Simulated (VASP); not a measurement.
Computed with HSE06 screened hybrid, VASP's PBE PAW potentials (set 64) (plane waves; VASP).

The input files of a VASP run:

### INCAR
```
# general
SYSTEM   = C62Si
PREC     = Normal
ENCUT    = 400
LREAL    = Auto
LASPH    = T
ISYM     = 0
NELECT   = 253.0

# electronic loop
EDIFF    = 1E-5
NELM     = 50
NELMIN   = 4
ALGO     = Normal

# smearing
ISMEAR   = 0
SIGMA    = 0.05

# functional
GGA      = PE
LHFCALC  = T
AEXX     = 0.25
HFSCREEN = 0.2
PRECFOCK = Fast

# spin
ISPIN    = 2
MAGMOM   = 63*0.0476
NUPDOWN  = 3

# ions
ISIF     = 0

# output
LWAVE    = F
LCHARG   = F
LORBIT   = 10
```

File POSCAR:
```
C62Si
7.1465550
  1.0000000222   0.0000000000   0.0000000000
  0.0000000000   1.0000000222   0.0000000000
  0.0000000000   0.0000000000   1.0000000222
C Si
62 1
Cartesian
  0.4970690124   0.9996637499   0.0003393532
  0.6210529092   0.1303816297   0.1310634001
  0.7472772699   0.2522842655   0.0050890331
  0.8691799195   0.3785383360   0.1310492836
  0.7472710672   0.0044088120   0.2529756777
  0.8691596196   0.1304179974   0.3791994476
  0.9951620576   0.0044037857   0.0051172222
  0.1188188609   0.1263588218   0.1270494819
  0.2459525953   0.2487782840   0.9985923589
  0.3687362489   0.3744739930   0.1221160992
  0.4999512682   0.4995883772   0.9994849369
  0.6250902029   0.6308472919   0.1221069879
  0.7508047537   0.7536304795   0.9985993864
  0.8732102364   0.8807467748   0.1270471624
  0.2459573989   0.9979351785   0.2494540725
  0.3687441017   0.1214462777   0.3751622635
  0.4838313823   0.2485790587   0.2492287950
  0.7509978450   0.5157685043   0.2492178685
  0.8781074962   0.6308442560   0.3751570684
  0.4999745163   0.9988157693   0.5002798729
  0.6251010336   0.1214365581   0.6315150555
  0.7509960821   0.2485836253   0.5164256303
  0.8781295351   0.3744740026   0.6315364880
  0.7507920713   0.9979093192   0.7542963746
  0.8732244578   0.1263372836   0.8814246682
  0.9999179297   0.5024747614   0.0003446717
  0.1218456239   0.6269614627   0.1227770992
  0.2501762087   0.7493855392   0.9956445981
  0.3726089827   0.8777222747   0.1227780640
  0.9951584761   0.2523146515   0.2529660556
  0.1229001469   0.3760940556   0.3767512495
  0.2454373267   0.5011081176   0.2454560160
  0.3725481011   0.6270208377   0.3605802210
  0.4984671798   0.7541318266   0.2454535099
  0.6234992273   0.8766650935   0.3767662750
  0.9999219470   0.9996720767   0.5031317613
  0.1218487518   0.1221168546   0.6276230467
  0.2454385746   0.2448151195   0.5017670497
  0.3725468045   0.3599028230   0.6277021374
  0.6396659168   0.6270199393   0.6277134589
  0.7547793436   0.7541285956   0.5017677759
  0.8774729998   0.8777221753   0.6276242013
  0.2501646991   0.9949503595   0.7500666637
  0.3726054257   0.1221120164   0.8783685739
  0.4984630879   0.2447978480   0.7548156296
  0.6234959646   0.3760527062   0.8773320520
  0.7547753247   0.5011020316   0.7548364987
  0.8774613692   0.6269766995   0.8783878180
  0.0016676546   0.7536198018   0.2494486175
  0.1235414681   0.8760419772   0.3738541736
  0.0007543863   0.4995882274   0.5002684200
  0.1283643250   0.6233817562   0.6240391754
  0.2543948768   0.7451700721   0.4978615232
  0.3761923937   0.8711956141   0.6240525961
  0.0016643229   0.2487722724   0.7542935424
  0.1235246361   0.3731675502   0.8766946102
  0.2543902342   0.4971811802   0.7458653928
  0.3761924660   0.6233784100   0.8718651105
  0.5023756600   0.7451681319   0.7458682875
  0.6264039021   0.8760335103   0.8767020014
  0.0046246389   0.7494030705   0.7500749310
  0.1282187845   0.8713532948   0.8720167841
  0.5620425945   0.4375685805   0.4382081220
```

### KPOINTS
```
Automatic mesh
0
Gamma
1 1 1
0 0 0
```

POTCAR, in this order: C Si (PBE.64 set). Program: vasp_gam. Read from the step before: WAVECAR.

Output of the run:

**OSZICAR**
```
       N       E                     dE             d eps       ncg     rms          rms(c)
DAV:   1    -0.637288953970E+03   -0.63729E+03   -0.83324E+00   640   0.796E+00    0.488E+00
DAV:   2    -0.637314807486E+03   -0.25854E-01   -0.14214E-01   704   0.886E-01    0.304E+00
DAV:   3    -0.637298090101E+03    0.16717E-01   -0.17864E-02   760   0.340E-01    0.170E+00
DAV:   4    -0.637293181509E+03    0.49086E-02   -0.53267E-03   728   0.190E-01    0.931E-01
DAV:   5    -0.637291805178E+03    0.13763E-02   -0.11675E-03   712   0.897E-02    0.512E-01
DAV:   6    -0.637291397405E+03    0.40777E-03   -0.27085E-04   728   0.445E-02    0.283E-01
DAV:   7    -0.637291277886E+03    0.11952E-03   -0.72912E-05   720   0.240E-02    0.157E-01
DAV:   8    -0.637291243100E+03    0.34786E-04   -0.17185E-05   432   0.124E-02    0.888E-02
DAV:   9    -0.637291233424E+03    0.96760E-05   -0.69246E-06   424   0.867E-03
   1 F= -.63729123E+03 E0= -.63729123E+03  d E =-.859535E-12  mag=     3.0000
```

File OUTCAR:
```
------------------------ aborting loop because EDIFF is reached ----------------------------------------
  volume of cell :      365.00
      direct lattice vectors                 reciprocal lattice vectors
     7.146555159  0.000000000  0.000000000     0.139927556  0.000000000  0.000000000
     0.000000000  7.146555159  0.000000000     0.000000000  0.139927556  0.000000000
     0.000000000  0.000000000  7.146555159     0.000000000  0.000000000  0.139927556
 POSITION                                       TOTAL-FORCE (eV/Angst)
 -----------------------------------------------------------------------------------
      3.55233      7.14415      0.00243        -0.002087      0.056538      0.049378
      4.43839      0.93178      0.93665         0.027036     -0.068923     -0.072025
      5.34046      1.80296      0.03637         0.001605     -0.001010     -0.033632
      6.21164      2.70525      0.93655         0.072913     -0.029553     -0.070120
      5.34041      0.03151      1.80790         0.002388     -0.028272      0.000205
      6.21150      0.93204      2.70997         0.075242     -0.072841     -0.032034
      7.11198      0.03147      0.03657        -0.016256      0.013464      0.011727
      0.84915      0.90303      0.90797         0.009664      0.009183      0.003592
      1.75771      1.77791      7.13650         0.024064     -0.037534      0.013320
      2.63519      2.67620      0.87271         0.005788      0.024125      0.005584
      3.57293      3.57034      7.14287        -0.041813      0.046191      0.013608
      4.46724      4.50838      0.87264        -0.023983     -0.011645      0.008688
      5.36567      5.38586      7.13655         0.033298     -0.026837      0.012144
      6.24044      6.29431      0.90795        -0.004238     -0.008959      0.007398
      1.75775      7.13180      1.78274         0.025138      0.010070     -0.031926
      2.63525      0.86792      2.68112         0.006119      0.011765      0.018084
      3.45773      1.77648      1.78113        -0.110845     -0.053898     -0.047626
      5.36705      3.68597      1.78105         0.051415      0.108056     -0.048055
      6.27544      4.50836      2.68108        -0.002793     -0.011901      0.017380
      3.57310      7.13809      3.57528        -0.045462      0.015247      0.048283
      4.46732      0.86785      4.51316        -0.024789      0.011193     -0.006750
      5.36703      1.77652      3.69066         0.052386     -0.053972      0.114646
      6.27560      2.67620      4.51331        -0.007099      0.023503     -0.011835
      5.36558      7.13161      5.39062         0.036114      0.015618     -0.028428
      6.24055      0.90288      6.29915        -0.007909      0.010483     -0.004943
      7.14597      3.59096      0.00246        -0.060481      0.008017      0.049692
      0.87078      4.48061      0.87743         0.023995      0.033273      0.021989
      1.78790      5.35552      7.11543         0.015018     -0.012156     -0.006380
      2.66287      6.27269      0.87744        -0.035139     -0.020150      0.021485
      7.11195      1.80318      1.80784         0.027844     -0.002459      0.000126
      0.87831      2.68778      2.69247        -0.004085     -0.052880     -0.054770
      1.75403      3.58120      1.75416         0.003620     -0.014417      0.014403
      2.66244      4.48104      2.57691        -0.056357      0.055711     -0.116416
      3.56232      5.38944      1.75415         0.015927     -0.002052      0.015796
      4.45587      6.26514      2.69258         0.049014      0.007627     -0.056252
      7.14600      7.14421      3.59566        -0.058957      0.055771      0.013647
      0.87080      0.87271      4.48534         0.023702      0.021549      0.031253
      1.75404      1.74958      3.58591         0.004894      0.007521     -0.012351
      2.66243      2.57207      4.48591        -0.057941     -0.111121      0.056772
      4.57141      4.48103      4.48599         0.112389      0.056189      0.053320
      5.39407      5.38942      3.58591        -0.011088     -0.002192     -0.009144
      6.27091      6.27269      4.48535        -0.021476     -0.020307      0.032625
      1.78782      7.11047      5.36039         0.016394     -0.001248     -0.016793
      2.66285      0.87268      6.27731        -0.034499      0.022294     -0.013635
      3.56229      1.74946      5.39433         0.017771      0.007492     -0.010030
      4.45585      2.68748      6.26990         0.048958     -0.045849      0.010691
      5.39404      3.58115      5.39448        -0.009561     -0.014605     -0.010208
      6.27083      4.48072      6.27745        -0.018698      0.029651     -0.015433
      0.01192      5.38579      1.78270        -0.019450     -0.023585     -0.030918
      0.88290      6.26068      2.67177         0.060119     -0.059648     -0.007755
      0.00539      3.57033      3.57520        -0.018538      0.050295      0.051950
      0.91736      4.45503      4.45973        -0.028043     -0.002488      0.002791
      1.81805      5.32540      3.55799        -0.078350      0.078289      0.023801
      2.68848      6.22605      4.45983        -0.000403      0.031000      0.001127
      0.01189      1.77786      5.39060        -0.019569     -0.036091     -0.026079
      0.88278      2.66686      6.26535         0.065640     -0.004420     -0.053313
      1.81801      3.55313      5.33037        -0.077117      0.026480      0.072269
      2.68848      4.45501      6.23083        -0.001892     -0.003203      0.035232
      3.59026      5.32539      5.33039        -0.021217      0.078129      0.073872
      4.47663      6.26062      6.26540         0.001534     -0.060893     -0.055420
      0.03305      5.35565      5.36045        -0.001648     -0.015313     -0.019984
      0.91632      6.22717      6.23192         0.022447     -0.022462     -0.016294
      4.01667      3.12711      3.13168        -0.010652      0.008159      0.011672
 -----------------------------------------------------------------------------------
    total drift:                                0.080899     -0.073784     -0.089339
  FREE ENERGIE OF THE ION-ELECTRON SYSTEM (eV)
  ---------------------------------------------------
  free  energy   TOTEN  =      -637.2912334237 eV

  energy  without entropy=     -637.2912334237  energy(sigma->0) =     -637.29123342

  exchange ACFDT corr.  =         0.00000000  see jH, gK, PRB 81, 115126

 total charge

# of ion       s       p       d       tot
------------------------------------------
    1        0.838   1.749   0.000   2.587
    2        0.837   1.723   0.000   2.560
    3        0.834   1.751   0.000   2.585
    4        0.837   1.723   0.000   2.560
    5        0.834   1.751   0.000   2.585
    6        0.837   1.723   0.000   2.560
    7        0.839   1.759   0.000   2.598
    8        0.835   1.752   0.000   2.587
    9        0.834   1.765   0.000   2.599
   10        0.836   1.759   0.000   2.595
   11        0.831   1.749   0.000   2.580
   12        0.836   1.759   0.000   2.595
   13        0.834   1.765   0.000   2.600
   14        0.835   1.752   0.000   2.587
   15        0.834   1.765   0.000   2.599
   16        0.836   1.759   0.000   2.594
   17        0.841   1.750   0.000   2.591
   18        0.841   1.750   0.000   2.591
   19        0.836   1.759   0.000   2.594
   20        0.831   1.749   0.000   2.580
   21        0.836   1.759   0.000   2.594
   22        0.841   1.750   0.000   2.591
   23        0.836   1.759   0.000   2.594
   24        0.834   1.765   0.000   2.600
   25        0.835   1.752   0.000   2.587
...
```
(Selected blocks of OUTCAR.)

**OUTCAR**
```
 val. band max:       13.7658573925   @ k =   0.0000   0.0000   0.0000

 cond. band min:      11.0407579552   @ k =   0.0000   0.0000   0.0000


 Fermi energy:        14.0763440545

 spin component 1

 k-point     1 :       0.0000    0.0000    0.0000
  band No.  band energies     occupation
      1     -14.3911      1.00000
      2     -12.0826      1.00000
      3     -12.0823      1.00000
      4     -12.0231      1.00000
      5     -12.0231      1.00000
      6     -11.8047      1.00000
      7     -11.4975      1.00000
      8      -9.8210      1.00000
      9      -9.7227      1.00000
     10      -9.7224      1.00000
     11      -9.7084      1.00000
     12      -9.7081      1.00000
     13      -9.6638      1.00000
     14      -9.6637      1.00000
     15      -9.6473      1.00000
     16      -9.4639      1.00000
     17      -9.4638      1.00000
     18      -9.2289      1.00000
     19      -8.7808      1.00000
     20      -8.2666      1.00000
     21      -8.2666      1.00000
     22      -8.0332      1.00000
     23      -7.0833      1.00000
     24      -5.5212      1.00000
     25      -5.4997      1.00000
     26      -5.4470      1.00000
     27      -5.4470      1.00000
     28      -5.0619      1.00000
     29      -5.0522      1.00000
     30      -5.0519      1.00000
     31      -4.9516      1.00000
     32      -4.9514      1.00000
     33      -4.6104      1.00000
     34      -4.4085      1.00000
     35      -4.3165      1.00000
     36      -4.2538      1.00000
     37      -4.2535      1.00000
     38      -4.1721      1.00000
     39      -4.1716      1.00000
     40      -4.0479      1.00000
     41      -4.0477      1.00000
     42      -4.0184      1.00000
     43      -4.0182      1.00000
     44      -2.5329      1.00000
     45      -2.0523      1.00000
     46      -0.6523      1.00000
     47      -0.6373      1.00000
     48      -0.6372      1.00000
     49      -0.6333      1.00000
...
```

The cell is charged, with a uniform compensating background. The supercell is sampled at Γ alone, which is coarse: total energies, pressure and levels can be off, energies of defects by several tenths of an eV.

The cell is a supercell with a defect, built from C (diamond): Si_C-vac_C, charge -1. NUPDOWN = 3 holds it in a high-spin quartet, an excited state: the ground state of this centre is a doublet. That is why the lowest empty level (spin down) lies below the highest filled one (spin up). The cell's shape comes from a PBE relaxation.
